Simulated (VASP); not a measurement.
The input files of a VASP run:

File POSCAR:
```
PbS
1
    0.0000000000     2.9700000000     2.9700000000
    2.9700000000     0.0000000000     2.9700000000
    2.9700000000     2.9700000000     0.0000000000
Pb S
1 1
Direct
  0.0000000000   0.0000000000   0.0000000000
  0.5000000000   0.5000000000   0.5000000000
```

**INCAR**
```
SYSTEM = PbS
PREC = Accurate
ENCUT = 400
EDIFF = 1E-6
NELM = 25
ALGO = VeryFast
LREAL = .FALSE.
LASPH = .TRUE.
ISMEAR = 0
SIGMA = 0.05
GGA = PE
LMAXMIX = 4
LWAVE = .FALSE.
LCHARG = .FALSE.
ISIF = 2
HFSCREEN = 0.2
AEXX = 0.25
LHFCALC = .TRUE.
PRECFOCK = Fast
ISYM = 3
```

### KPOINTS
```
Automatic mesh
0
Gamma
2 2 2
0 0 0
```

POTCAR, in this order: Pb_d S (PBE.64 set). Program: vasp_std.

Output of the run:

File standard output:
```
 POSCAR found type information on POSCAR PbS
 POSCAR found :  2 types and       2 ions
 Reading from existing POTCAR
 Reading from existing POTCAR
 LDA part: xc-table for (Slater+PW92), standard interpolation
 POSCAR, INCAR and KPOINTS ok, starting setup
 WAVECAR not read
 entering main loop
       N       E                     dE             d eps       ncg     rms          rms(c)
RMM:   1    -0.254196362686E+04   -0.25420E+04   -0.74777E+03    42   0.119E+03
RMM:   2    -0.266760831759E+04   -0.12564E+03   -0.20656E+03    42   0.319E+02
RMM:   3    -0.265100519471E+04    0.16603E+02   -0.33858E+02    42   0.177E+02
RMM:   4    -0.265692705294E+04   -0.59219E+01   -0.79123E+01    42   0.104E+02
RMM:   5    -0.265999289190E+04   -0.30658E+01   -0.81381E+01    42   0.807E+01
RMM:   6    -0.266153819724E+04   -0.15453E+01   -0.16465E+02    42   0.835E+01
RMM:   7    -0.266064679957E+04    0.89140E+00   -0.78199E+01    42   0.676E+01
RMM:   8    -0.266074896127E+04   -0.10216E+00   -0.80005E+01    42   0.661E+01
RMM:   9    -0.265694415930E+04    0.38048E+01   -0.41806E+01   129   0.637E+01
RMM:  10    -0.265721235924E+04   -0.26820E+00   -0.25134E+00   131   0.104E+01
RMM:  11    -0.265687589183E+04    0.33647E+00   -0.19166E+00   132   0.726E+00
RMM:  12    -0.265692521331E+04   -0.49321E-01   -0.17977E+00   136   0.628E+00    0.650E+00
RMM:  13     0.739627381008E+02    0.27309E+04   -0.41396E+01   165   0.819E+01    0.133E+01
RMM:  14     0.709942906642E+02   -0.29684E+01   -0.25434E+00   132   0.134E+01    0.548E+00
RMM:  15     0.715656932707E+02    0.57140E+00   -0.12861E+00   127   0.886E+00    0.229E+00
RMM:  16     0.718028644332E+02    0.23717E+00   -0.74749E-01   134   0.638E+00    0.412E-01
RMM:  17     0.718792350738E+02    0.76371E-01   -0.68640E-01   132   0.591E+00    0.517E-01
RMM:  18     0.719658191195E+02    0.86584E-01   -0.74069E-01   142   0.586E+00    0.808E-01
RMM:  19     0.720242793779E+02    0.58460E-01   -0.79696E-01   144   0.609E+00    0.669E-01
RMM:  20     0.720393848052E+02    0.15105E-01   -0.79627E-01   144   0.595E+00    0.785E-01
RMM:  21     0.720442717350E+02    0.48869E-02   -0.81321E-01   144   0.608E+00    0.678E-01
RMM:  22     0.720421036961E+02   -0.21680E-02   -0.79476E-01   146   0.601E+00    0.748E-01
RMM:  23     0.720393699073E+02   -0.27338E-02   -0.83074E-01   146   0.612E+00    0.704E-01
RMM:  24     0.720378509209E+02   -0.15190E-02   -0.78982E-01   147   0.599E+00    0.766E-01
RMM:  25     0.720398252026E+02    0.19743E-02   -0.82327E-01   146   0.610E+00

 -----------------------------------------------------------------------------
|                                                                             |
|           W    W    AA    RRRRR   N    N  II  N    N   GGGG   !!!           |
|           W    W   A  A   R    R  NN   N  II  NN   N  G    G  !!!           |
|           W    W  A    A  R    R  N N  N  II  N N  N  G       !!!           |
|           W WW W  AAAAAA  RRRRR   N  N N  II  N  N N  G  GGG   !            |
|           WW  WW  A    A  R   R   N   NN  II  N   NN  G    G                |
|           W    W  A    A  R    R  N    N  II  N    N   GGGG   !!!           |
|                                                                             |
|     The electronic self-consistency was not achieved in the given           |
|     number of steps (NELM). The forces and other quantities evaluated       |
|     might not be reliable so examine the results carefully. If you find     |
|     spurious results, we suggest increasing NELM, if you were close to      |
|     convergence or switching to a different ALGO or adjusting the           |
|     density mixing parameters otherwise.                                    |
|                                                                             |
 -----------------------------------------------------------------------------

   1 F= 0.72039825E+02 E0= 0.72040046E+02  d E =-.442469E-03
```

OUTCAR:
```
------------------------ aborting loop EDIFF was not reached (unconverged)  ----------------------------
  FORCE on cell =-STRESS in cart. coord.  units (eV):
  Direction    XX          YY          ZZ          XY          YZ          ZX
  --------------------------------------------------------------------------------------
  Total     -104.2675463   -104.2675463   -104.2675463      0.0000000     -0.0000000      0.0000000
  in kB    -3188.3089057  -3188.3089057  -3188.3089057      0.0000000     -0.0000000      0.0000000
  external PRESSURE =   -3188.3089057 kB  Pullay stress =       0.0000000 kB
  volume of cell :       52.40
      direct lattice vectors                 reciprocal lattice vectors
     0.000000000  2.970000000  2.970000000    -0.168350168  0.168350168  0.168350168
     2.970000000  0.000000000  2.970000000     0.168350168 -0.168350168  0.168350168
     2.970000000  2.970000000  0.000000000     0.168350168  0.168350168 -0.168350168
  FREE ENERGIE OF THE ION-ELECTRON SYSTEM (eV)
  ---------------------------------------------------
  free  energy   TOTEN  =        72.0398252026 eV

  energy  without entropy=       72.0402676711  energy(sigma->0) =       72.04004644

  exchange ACFDT corr.  =        -0.00174164  see jH, gK, PRB 81, 115126
```
(Selected blocks of OUTCAR.)

Problem. From input and log, find the fault in this run and mend it.

Solution. The cause: a hybrid functional was run with ALGO = VeryFast. Convergence was not reached. Against the sound run, the energy per atom (σ→0) goes up by 40.665 eV/atom; the pressure drops by 327.17 GPa. To mend it, set ALGO = Normal.

The mended run (HSE06 screened hybrid, plane waves, VASP's PBE PAW potentials (set 64)) converges, and its OSZICAR ends with
```
   1 F= -.92898692E+01 E0= -.92898692E+01  d E =-.105788E-16
```

The compound is PbS in the rock salt structure. The cell was not relaxed at this level.
